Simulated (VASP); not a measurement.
Consider the following.

```
Sn
1.0
    0.00000     3.28498     3.28498
    3.28498     0.00000     3.28498
    3.28498     3.28498     0.00000
Sn
2
Direct
  0.00536   0.99614   0.00177
  0.24464   0.25386   0.24823
```

Computed with PBE GGA, VASP's PBE PAW potentials (set 64) (plane waves; VASP 6.6.1). Numerical set-up: 300 eV cut-off, 7×7×7 Γ-centred mesh, first-order Methfessel-Paxton smearing of 0.10 eV, potentials Sn_d.

At this cut-off the stress carries a Pulay error, which pulls relaxed volumes low. Unless said otherwise, spin-orbit coupling is left out, though it shifts the bands of the heavy elements here.

Q: Predict the energy per atom (σ→0), pressure, largest force, band gap (on the k-mesh) with the smallest direct gap where there is one.

A: 
```yaml
band gap (on the k-mesh): none (metal, semimetal or under 0.01 eV)
energy per atom (σ→0): -3.828 eV/atom
pressure: 1.21 GPa
largest_force: 0.349 eV/Å
```

The structure comes from a computed database's Sn entry; how it stands against other phases isn't given here. The cell was not relaxed at this level, atoms are displaced from their ideal sites.
